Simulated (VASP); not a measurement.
# TiSi3Ni3Sn in VASP: further runs

The runs below take TiSi3Ni3Sn through single point, with PBE.

Everything below comes from runs of VASP 6.6.1. Logs are shortened: lines on timing, memory, paths and dates and some standing lists are left out, and cuts for length are marked.

**1. The cell of the first run**

The cell holds a disordered packing, 16 atoms: a = 6.248 Å, b = 6.323 Å, c = 6.435 Å, α = 90.67°, β = 89.37°, γ = 91.20°.

**2. Single point, PBE**

File INCAR:

```
ALGO = Normal
EDIFF = 1E-6
ENCUT = 520
GGA = PE
ISIF = 2
ISMEAR = -1
ISYM = 0
LASPH = T
LCHARG = F
LREAL = Auto
LWAVE = F
NBANDS = 82
NELM = 60
PREC = Accurate
SIGMA = 0.1982
```

File KPOINTS:

```
Automatic mesh
0
Gamma
  1 1 1
  0.25 0.25 0.25
```

File POSCAR:

```
TiSi3Ni3Sn
1.0
    6.2479670000     -0.0655450000      0.0346490000
   -0.0655450000      6.3227860000     -0.0372930000
    0.0346490000     -0.0372930000      6.4352010000
Si Ni Sn Ti
6 6 2 2
Direct
    0.7210757333      0.8805688133      0.3849316439
    0.4659835229      0.9053026089      0.6692079373
   -0.0410187148      0.2001088876      0.9090511576
    1.0024188494      0.8217661759      0.7225251108
    0.3999920881      0.1694066212      0.3146523870
    0.1806112231      0.8565363112      0.0567032499
    1.0297840384      0.5704652815      0.9108331464
    0.7133897228      0.3720231821      0.1894950321
    0.4731063048      0.5272162061      0.3966292294
    1.0257826086      0.1355995388      0.2148109394
    0.2196628234      0.9003543009      0.4047346487
    0.2039890985      0.2827600980      0.5861454761
   -0.0006771720      0.5121876648      0.4262832626
    0.4268368724      0.4572457294      0.9362312994
    0.7478608836      0.8574762647      0.0227758590
    0.6838579609      0.2635100040      0.6297668222
```

Potentials or basis: VASP PAW PBE potentials, release 64 (Si, Ni, Sn_d, Ti_sv).

Launch:

```console
cat potpaw_PBE.64/Si/POTCAR potpaw_PBE.64/Ni/POTCAR potpaw_PBE.64/Sn_d/POTCAR potpaw_PBE.64/Ti_sv/POTCAR > POTCAR
mpirun -np 1 vasp_std > vasp.out
```

OUTCAR:

```text
EDIFF = 1E-6
   ENCUT = 520
   GGA = PE
   ISIF = 2
   ISMEAR = -1
   ISYM = 0
   LASPH = T
   LREAL = Auto
   NELM = 60
   PREC = Accurate

 ion  position               nearest neighbor table
   1  0.721  0.881  0.385-  15 2.34   2 2.42   9 2.69  10 2.70   5 2.79   4 2.84  16 2.89  13 2.95

   2  0.466  0.905  0.669-  11 2.31   1 2.42  16 2.63   5 2.88  15 2.92   9 2.95   4 2.95  12 2.98
                             6 3.06  14 3.33
   3  0.959  0.200  0.909-  10 2.06   7 2.37  16 2.54   8 2.60  12 2.62  15 2.62   4 2.68   6 2.78
                            14 3.32
   4  0.002  0.822  0.723-   7 2.02   6 2.44  11 2.49  15 2.50   3 2.68  13 2.72   1 2.84   2 2.95

   5  0.400  0.169  0.315-  11 2.10  12 2.24   9 2.35  10 2.44   8 2.45  16 2.76   1 2.79   2 2.88
                             6 2.90  14 3.06  13 3.41
   6  0.181  0.857  0.057-   7 2.22  10 2.26  11 2.27   4 2.44  15 2.72   3 2.78   5 2.90   2 3.06
                            14 3.07  13 3.41
   7  0.030  0.570  0.911-   4 2.02   6 2.22   3 2.37  14 2.60  15 2.64   8 2.93  12 2.97  13 3.14
                            13 3.34
   8  0.713  0.372  0.189-   9 2.23   5 2.45  10 2.49  13 2.50  14 2.51   3 2.60  16 2.93   7 2.93

   9  0.473  0.527  0.397-   8 2.23   5 2.35  12 2.57  16 2.64   1 2.69  11 2.87   2 2.95  13 2.96
                            14 3.01  13 3.30
  10  0.026  0.136  0.215-   3 2.06   6 2.26  11 2.31   5 2.44   8 2.49   1 2.70  13 2.74  15 2.74
                            12 2.79
  11  0.220  0.900  0.405-   5 2.10   6 2.27   2 2.31  10 2.31   4 2.49  12 2.68  13 2.79   9 2.87

  12  0.204  0.283  0.586-  13 2.22   5 2.24   9 2.57   3 2.62  11 2.68  10 2.79  14 2.86   7 2.97
                             2 2.98
  13  0.999  0.512  0.426-  12 2.22   8 2.50   4 2.72  10 2.74  11 2.79  16 2.82   1 2.95   9 2.96
                             7 3.14   9 3.30   7 3.34   5 3.41   6 3.41
  14  0.427  0.457  0.936-   8 2.51   7 2.60  16 2.82  12 2.86   9 3.01   5 3.06   6 3.07  15 3.24
                             3 3.32   2 3.33
  15  0.748  0.857  0.023-   1 2.34   4 2.50   3 2.62   7 2.64   6 2.72  10 2.74   2 2.92  14 3.24

  16  0.684  0.264  0.630-   3 2.54   2 2.63   9 2.64   5 2.76  14 2.82  13 2.82   1 2.89   8 2.93

IMPORTANT INFORMATION: All symmetrisations will be switched off!
NOSYMM: (Re-)initialisation of all symmetry stuff for point group C_1.

----------------------------------------------------------------------------------------

                                     Primitive cell

  volume of cell :     254.1760

  direct lattice vectors                    reciprocal lattice vectors
     6.247967000 -0.065545000  0.034649000     0.160074144  0.001654378 -0.000852299
    -0.065545000  6.322786000 -0.037293000     0.001654378  0.158180633  0.000907774
     0.034649000 -0.037293000  6.435201000    -0.000852299  0.000907774  0.155405151

  length of vectors
     6.248406864  6.323235700  6.435402336     0.160084961  0.158191888  0.155410140

  position of ions in fractional coordinates (direct lattice)
     0.721075733  0.880568813  0.384931644
     0.465983523  0.905302609  0.669207937
     0.958981285  0.200108888  0.909051158
     0.002418849  0.821766176  0.722525111
     0.399992088  0.169406621  0.314652387
     0.180611223  0.856536311  0.056703250
     0.029784038  0.570465281  0.910833146
     0.713389723  0.372023182  0.189495032
     0.473106305  0.527216206  0.396629229
     0.025782609  0.135599539  0.214810939
     0.219662823  0.900354301  0.404734649
     0.203989099  0.282760098  0.586145476
     0.999322828  0.512187665  0.426283263
     0.426836872  0.457245729  0.936231299
     0.747860884  0.857476265  0.022775859
     0.683857961  0.263510004  0.629766822

  ion indices of the primitive-cell ions
   primitive index   ion index
                 1           1
                 2           2
                 3           3
                 4           4
                 5           5
                 6           6
                 7           7
                 8           8
                 9           9
                10          10
                11          11
                12          12
                13          13
                14          14
                15          15
                16          16

----------------------------------------------------------------------------------------

 KPOINTS: Automatic mesh

Automatic generation of k-mesh.
 Grid dimensions read from file:
 generate k-points for:    1    1    1

 Generating k-lattice:

  Cartesian coordinates                     Fractional coordinates (reciprocal lattice)
     0.160074144  0.001654378 -0.000852299     1.000000000  0.000000000  0.000000000
     0.001654378  0.158180633  0.000907774    -0.000000000  1.000000000  0.000000000
    -0.000852299  0.000907774  0.155405151     0.000000000  0.000000000  1.000000000

  Length of vectors
[... 83 lines left out ...]
 fundamental gap:      0.1756127565
 Fermi energy:         8.3769253924

 k-point     1 :       0.2500    0.2500    0.2500
  band No.  band energies     occupation
      1     -48.7419      2.00000
      2     -48.7392      2.00000
      3     -25.1161      2.00000
      4     -25.0917      2.00000
      5     -25.0427      2.00000
      6     -25.0350      2.00000
      7     -24.9318      2.00000
      8     -24.9077      2.00000
      9     -13.0769      2.00000
     10     -13.0489      2.00000
     11     -13.0073      2.00000
     12     -12.9964      2.00000
     13     -12.9650      2.00000
     14     -12.7939      2.00000
     15     -12.7700      2.00000
     16     -12.7469      2.00000
     17     -12.7375      2.00000
     18     -12.7171      2.00000
     19      -2.8209      2.00000
     20      -1.7761      2.00000
     21      -0.7556      2.00000
     22      -0.2589      2.00000
     23       0.4079      2.00000
     24       0.8679      2.00000
     25       1.2977      2.00000
     26       1.7036      2.00000
     27       3.0549      2.00000
     28       3.5033      2.00000
     29       3.9032      2.00000
     30       4.1657      2.00000
     31       4.2114      2.00000
     32       4.4379      2.00000
     33       4.5982      2.00000
     34       4.6612      2.00000
     35       4.7399      2.00000
     36       5.0029      2.00000
     37       5.0900      2.00000
     38       5.1995      2.00000
     39       5.3220      2.00000
     40       5.4091      2.00000
     41       5.5656      2.00000
     42       5.6499      2.00000
     43       5.7828      2.00000
     44       5.8499      1.99999
     45       5.9184      1.99999
     46       6.0659      1.99998
     47       6.2013      1.99997
     48       6.2527      1.99996
     49       6.3681      1.99992
     50       6.4054      1.99990
     51       6.4533      1.99988
     52       6.5494      1.99980
     53       6.5749      1.99977
     54       6.6872      1.99960
     55       6.7350      1.99950
     56       6.8300      1.99918
     57       6.9396      1.99858
     58       6.9595      1.99843
     59       7.0241      1.99783
     60       7.2041      1.99463
     61       7.2683      1.99258
     62       7.3840      1.98674
     63       7.5487      1.96982
     64       7.6684      1.94548
     65       7.7325      1.92544
     66       7.9331      1.80742
     67       8.0047      1.73478
     68       8.2937      1.20692
     69       8.4693      0.77106
     70       8.6099      0.47182
     71       8.9407      0.10995
     72       9.0989      0.05102
     73       9.2549      0.02356
     74       9.4426      0.00920
     75       9.5698      0.00485
     76       9.8376      0.00126
     77       9.9990      0.00056
     78      10.0390      0.00046
     79      10.3214      0.00011
     80      10.6507      0.00002
 [bands above 80 left out]

------------------------ aborting loop because EDIFF is reached ----------------------------------------

  FORCE on cell =-STRESS in cart. coord.  units (eV):
  Direction    XX          YY          ZZ          XY          YZ          ZX
  --------------------------------------------------------------------------------------
  -------------------------------------------------------------------------------------
  Total        0.9365818      0.5248088      6.6795492     -9.4000110    -10.1913445      2.3679466
  in kB        5.9036653      3.3080884     42.1039814    -59.2521857    -64.2402905     14.9261543
  external PRESSURE =      17.1052450 kB  Pullay stress =       0.0000000 kB

 VOLUME and BASIS-vectors are now :
 -----------------------------------------------------------------------------
  energy-cutoff  :      520.00
  volume of cell :      254.18
      direct lattice vectors                 reciprocal lattice vectors
     6.247967000 -0.065545000  0.034649000     0.160074144  0.001654378 -0.000852299
    -0.065545000  6.322786000 -0.037293000     0.001654378  0.158180633  0.000907774
     0.034649000 -0.037293000  6.435201000    -0.000852299  0.000907774  0.155405151

 POSITION                                       TOTAL-FORCE (eV/Angst)
 -----------------------------------------------------------------------------------
      4.46088      5.50603      2.46926         0.218718      0.680608      1.536739
      2.87530      5.66853      4.28887        -0.301009     -0.059151      0.945094
      6.01007      1.16849      5.87569        -0.278943      0.782617     -2.025401
     -0.01372      5.16875      4.61903         0.382729      2.730774     -2.721199
      2.49894      1.03317      2.03239         1.787758      1.743679     -0.757045
      1.07428      5.40174      0.33921         1.062697     -0.332979      0.319350
      0.18026      3.57101      5.84115        -0.439585     -2.685242      1.459287
      4.43942      2.29840      1.23028         0.768041     -1.027537     -1.196540
      2.93514      3.28767      2.54912        -0.781391      1.898475      0.864758
      0.15964      0.84767      1.37819        -0.027575      0.009821      1.822083
      1.32746      5.66326      2.57858        -0.780707     -2.478127      1.663869
      1.27629      1.75260      3.76849         1.366616     -2.410433      2.773175
      6.22493      3.15705      2.75874        -0.512304      2.251371     -2.191752
      2.66933      2.82817      6.02257        -0.482715      0.072000     -0.414741
      4.61720      5.37177      0.14050        -1.979588      0.141166     -1.765604
      4.27727      1.59781      4.06654        -0.002741     -1.317040     -0.312073
 -----------------------------------------------------------------------------------
    total drift:                                0.011155     -0.003799     -0.021632

  FREE ENERGIE OF THE ION-ELECTRON SYSTEM (eV)
  ---------------------------------------------------
  free  energy   TOTEN  =       -88.7326194308 eV

  energy  without entropy=      -87.3356522212  energy(sigma->0) =      -88.03413583
```

Run time: 2.2 min. Hardware: 1 thread of AMD EPYC 7R13, shared host; peak memory 0.3 GiB.

Results:

```
Free energy   : -88.7326 eV
Pressure      : 1.7 GPa
Largest force : 3.920 eV/Å
```

Forces on the atoms (eV/Å):
```
Si   0.219  0.681  1.537
Si  -0.301 -0.059  0.945
Si  -0.279  0.783 -2.025
Si   0.383  2.731 -2.721
Si   1.788  1.744 -0.757
Si   1.063 -0.333  0.319
Ni  -0.440 -2.685  1.459
Ni   0.768 -1.028 -1.197
Ni  -0.781  1.898  0.865
Ni  -0.028  0.010  1.822
Ni  -0.781 -2.478  1.664
Ni   1.367 -2.410  2.773
Sn  -0.512  2.251 -2.192
Sn  -0.483  0.072 -0.415
Ti  -1.980  0.141 -1.766
Ti  -0.003 -1.317 -0.312
```

Stress tensor (GPa, compression positive):
```
 0.59 -5.93  1.49
-5.93  0.33 -6.42
 1.49 -6.42  4.21
```

Caveat: the k points lie up to 1.01 Å⁻¹ apart; the atoms stand as in a frame of molecular dynamics; spin-orbit coupling is left out, which moves the levels of the heavy elements. Spin polarisation is off, so any magnetic state and its effect on volume and gap are missing.

**3. Single point, PBE**

File INCAR:

```
SYSTEM = TiSi3Ni3Sn
PREC = Accurate
ENCUT = 520
EDIFF = 1E-7
ISMEAR = -1
SIGMA = 0.1982
LREAL = Auto
LASPH = .True.
NELM = 80
ALGO = Normal
ISIF = 2
LWAVE = .False.
LCHARG = .False.
GGA = PE
NBANDS = 82
ISYM = 0
```

KPOINTS is that of step 2.

File POSCAR:

```
TiSi3Ni3Sn
1.0
    6.2479670000     -0.0655450000      0.0346490000
   -0.0655450000      6.3227860000     -0.0372930000
    0.0346490000     -0.0372930000      6.4352010000
Si Ni Sn Ti
6 6 2 2
Direct
    0.6233356734      0.9337868579      0.4030229601
    0.4310431639      0.8718354473      0.6960082746
   -0.0506594844      0.2305380447      1.0074865969
    0.9739945285      0.9469953762      0.6306715769
    0.3320598305      0.2316651000      0.3462040961
    0.1372083778      0.8654552477      0.0030837093
    0.9499737247      0.6062898240      0.7609681076
    0.5698222702      0.2675438676      0.1222379443
    0.5770570999      0.5831006619      0.4375484342
    0.8956619179      0.1320027211      0.3206445281
    0.2233162031      0.8422090150      0.3433381207
    0.1837842754      0.2586773691      0.6689058996
   -0.0323305059      0.5085560913      0.3888782653
    0.3141901006      0.4915684683      0.9614844494
    0.6942049816      0.8352556634     -0.0025970158
    0.6370621130      0.2264863385      0.6911595753
```

Potentials or basis: VASP PAW PBE potentials, release 64 (Si, Ni, Sn_d, Ti_sv).

Launch:

```console
cat potpaw_PBE.64/Si/POTCAR potpaw_PBE.64/Ni/POTCAR potpaw_PBE.64/Sn_d/POTCAR potpaw_PBE.64/Ti_sv/POTCAR > POTCAR
mpirun -np 1 vasp_std > vasp.out
```

Run time: 2.3 min. Hardware: 1 thread of AMD EPYC 7R13, shared host; peak memory 0.3 GiB.

Results (log left out):

```yaml
Free_energy: -89.5722 eV
Pressure: -2.9 GPa
Largest_force: 3.000 eV/Å
```

Forces in eV/Å, atoms in the order of the input:
```
Si  -0.535  0.122 -1.568
Si  -1.454  0.035  0.546
Si  -1.320  0.385 -2.666
Si   0.247 -0.255  0.322
Si  -0.805 -0.409  1.917
Si  -0.640  0.062 -0.143
Ni  -0.281  0.301  1.404
Ni   2.668 -0.422 -0.551
Ni  -1.094 -0.222  0.136
Ni   1.469 -1.006  0.858
Ni   0.544  0.302  0.586
Ni  -0.513 -0.863 -0.121
Sn   0.076  0.952 -0.395
Sn   1.020  0.339 -0.266
Ti  -0.071  0.250 -0.096
Ti   0.689  0.429  0.036
```

Stress tensor (GPa, compression positive):
```
-1.42 -0.43 -2.68
-0.43 -4.38 -3.95
-2.68 -3.95 -2.83
```

Levels at points of the mesh, in eV from the Fermi level:
```csv
k point,band 65,band 66,band 67,band 68,band 69,band 70
"(0.25, 0.25, 0.25)",-0.65,-0.54,-0.24,0.00,0.05,0.14
```

Caveat: the k points lie up to 1.01 Å⁻¹ apart; the atoms stand as in a frame of molecular dynamics; spin-orbit coupling is left out, which moves the levels of the heavy elements. Spin polarisation is off, so any magnetic state and its effect on volume and gap are missing.

**4. Single point, PBE**

File INCAR:

```
PREC = Accurate
ENCUT = 520
EDIFF = 1E-7
ISMEAR = -1
SIGMA = 0.1982
LREAL = Auto
LASPH = True
NELM = 80
ALGO = Normal
ISIF = 2
LWAVE = False
LCHARG = False
GGA = PE
ISYM = 0
NBANDS = 82
```

KPOINTS is that of step 3.

File POSCAR:

```
TiSi3Ni3Sn
1.0
    6.2479670000     -0.0655450000      0.0346490000
   -0.0655450000      6.3227860000     -0.0372930000
    0.0346490000     -0.0372930000      6.4352010000
Si Ni Sn Ti
6 6 2 2
Direct
    0.5335286231      0.9408678893      0.4006163215
    0.3227483776      0.8663236901      0.7393279403
   -0.1739963787      0.2509221396      0.9456354883
    0.8461186637      0.8871351843      0.6355100279
    0.2630057302      0.2381348591      0.4563602408
    0.0103465791      0.8959941729     -0.0153582130
    0.9077689602      0.5972548517      0.7985385598
    0.6068042611      0.2233245351      0.1983551533
    0.4691316419      0.5551451637      0.4973007193
    0.9548988428      0.1498265231      0.2538867380
    0.1989194031      0.7910582323      0.4439102331
    0.1417765904      0.1452259014      0.7909138335
   -0.0799884559      0.4691156511      0.3919425749
    0.3400760301      0.4676902696      0.9948034691
    0.5635385886      0.8441611889      0.0152685603
    0.6115857003      0.2263451015      0.5918068845
```

Launch:

```console
cat potpaw_PBE.64/Si/POTCAR potpaw_PBE.64/Ni/POTCAR potpaw_PBE.64/Sn_d/POTCAR potpaw_PBE.64/Ti_sv/POTCAR > POTCAR
mpirun -np 1 vasp_std > vasp.out
```

Run time: 2.8 min. Hardware: 1 thread of AMD EPYC 7R13, shared host; peak memory 0.3 GiB.

The run converged. Its results:

| Quantity | Value |
| --- | --- |
| Free energy | -88.0668 eV |
| Pressure | 5.9 GPa |
| Largest force | 5.036 eV/Å |

Forces in eV/Å, atoms in the order of the input:
```
Si  -0.463 -2.680 -1.323
Si   0.488 -0.947 -0.128
Si   0.197  0.412 -1.717
Si   0.145  0.942 -0.737
Si  -0.812 -0.753 -1.356
Si   0.004 -1.691  1.997
Ni  -0.046 -1.016  0.203
Ni  -2.730  0.831  0.512
Ni   0.800  0.348 -0.545
Ni   2.015 -4.180 -0.397
Ni  -2.251  0.597 -1.904
Ni  -0.027  2.501 -0.516
Sn  -0.488  4.675  0.890
Sn  -0.635 -0.316 -0.175
Ti   1.894  0.465  0.606
Ti   1.908  0.815  4.589
```

Stress tensor (GPa, compression positive):
```
 5.59 -4.31  2.05
-4.31  7.54 -1.31
 2.05 -1.31  4.71
```

Levels at points of the mesh, in eV from the Fermi level:
```tsv
k point	band 65	band 66	band 67	band 68	band 69	band 70	band 71	band 72
(0.25, 0.25, 0.25)	-0.57	-0.43	-0.28	-0.19	0.07	0.33	0.56	0.69
```

Caveat: the k points lie up to 1.01 Å⁻¹ apart; the atoms stand as in a frame of molecular dynamics; spin-orbit coupling is left out, which moves the levels of the heavy elements.

**5. Summary**

```tsv
cell	pressure (GPa)	largest force (eV/Å)
as given, atomic positions A	1.7	3.92
as given, atomic positions B	-2.9	3.00
as given, atomic positions C	5.9	5.04
```

Alike in all rows: task single point; level PBE; potentials or basis VASP PAW PBE potentials, release 64 (Si, Ni, Sn_d, Ti_sv); no spin polarisation; k mesh 1 × 1 × 1, shifted; cutoff (eV) 520; smearing fermi-dirac 0.1982 eV.

Caveats: all runs use coarse meshes; the atoms stand as in a frame of molecular dynamics; spin-orbit coupling is left out, which moves the levels of the heavy elements.

Absolute energies hang on the potentials; compare differences alone.
